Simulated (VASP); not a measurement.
Output of a VASP run:

**OSZICAR**
```
       N       E                     dE             d eps       ncg     rms          rms(c)
DAV:   1     0.118481874506E+03    0.11848E+03   -0.89704E+03  1472   0.124E+03
DAV:   2    -0.683980463616E+00   -0.11917E+03   -0.11321E+03  1616   0.295E+02
DAV:   3    -0.551491965698E+01   -0.48309E+01   -0.48106E+01  1791   0.614E+01
DAV:   4    -0.555068176938E+01   -0.35762E-01   -0.35748E-01  1571   0.552E+00
DAV:   5    -0.555116841631E+01   -0.48665E-03   -0.48664E-03  1771   0.642E-01    0.141E+01
DAV:   6    -0.513451249438E+01    0.41666E+00   -0.88430E-01  2164   0.155E+01    0.102E+01
DAV:   7    -0.511884162447E+01    0.15671E-01   -0.20756E-01  1511   0.404E+00    0.364E+00
DAV:   8    -0.511481299500E+01    0.40286E-02   -0.29106E-02  1556   0.261E+00    0.308E-01
DAV:   9    -0.511447450133E+01    0.33849E-03   -0.26139E-03  1701   0.878E-01    0.851E-02
DAV:  10    -0.511448905362E+01   -0.14552E-04   -0.15582E-04  1551   0.130E-01    0.489E-02
DAV:  11    -0.511449595429E+01   -0.69007E-05   -0.32700E-05  1799   0.817E-02    0.184E-02
DAV:  12    -0.511449546085E+01    0.49343E-06   -0.55673E-06  1576   0.299E-02
   1 F= -.22957988E+01 E0= -.22958520E+01  d E =-.229580E+01
```

OUTCAR:
```
------------------------ aborting loop because EDIFF is reached ----------------------------------------
  FORCE on cell =-STRESS in cart. coord.  units (eV):
  Direction    XX          YY          ZZ          XY          YZ          ZX
  --------------------------------------------------------------------------------------
  Total        2.7990354      2.7990354      2.7990354      0.0000000      0.0000000      0.0000000
  in kB       99.3024689     99.3024689     99.3024689      0.0000000      0.0000000      0.0000000
  external PRESSURE =      -0.6975311 kB  Pullay stress =     100.0000000 kB
  volume of cell :       45.16
      direct lattice vectors                 reciprocal lattice vectors
     0.000000000  2.826460854  2.826460854    -0.176899673  0.176899673  0.176899673
     2.826460854  0.000000000  2.826460854     0.176899673 -0.176899673  0.176899673
     2.826460854  2.826460854  0.000000000     0.176899673  0.176899673 -0.176899673
  FREE ENERGIE OF THE ION-ELECTRON SYSTEM (eV)
  ---------------------------------------------------
  free  energy   TOTEN  =        -5.1144954609 eV

  energy  without entropy=       -5.1146550174  energy(sigma->0) =       -5.11454865
  enthalpy is  TOTEN    =        -2.2957988181 eV   P V=        2.8186966427

 reached required accuracy - stopping structural energy minimisation
```
(Selected blocks of OUTCAR.)

POSCAR:
```
HgS
1
    0.0000000000     2.8264608543     2.8264608543
    2.8264608543     0.0000000000     2.8264608543
    2.8264608543     2.8264608543     0.0000000000
Hg S
1 1
Direct
  0.0000000000   0.0000000000   0.0000000000
  0.2500000000   0.2500000000   0.2500000000
```

Q: Write an INCAR and KPOINTS that could have produced this output.

A: Several could match; the one computed here: the input of the run itself, PBEsol GGA, plane waves, VASP's PBE PAW potentials (set 64).

KPOINTS:
```
Automatic mesh
0
Gamma
11 11 11
0 0 0
```

### INCAR
```
SYSTEM = HgS
PREC = Accurate; ENCUT = 500; LREAL = .False.
LASPH = .True.
EDIFF = 1E-6; NELM = 100; ALGO = Normal
LMAXMIX = 6
ISMEAR = 1; SIGMA = 0.1
GGA = PS
IBRION = 2; NSW = 40; ISIF = 3
EDIFFG = -0.02; PSTRESS = 100
LWAVE = .False.; LCHARG = .False.
```

POTCAR, in this order: Hg S (PBE.64 set). Program: vasp_std.

The compound is HgS in the zinc blende structure, metacinnabar; cinnabar is the stable form. It was relaxed first under an external pressure of 10 GPa.
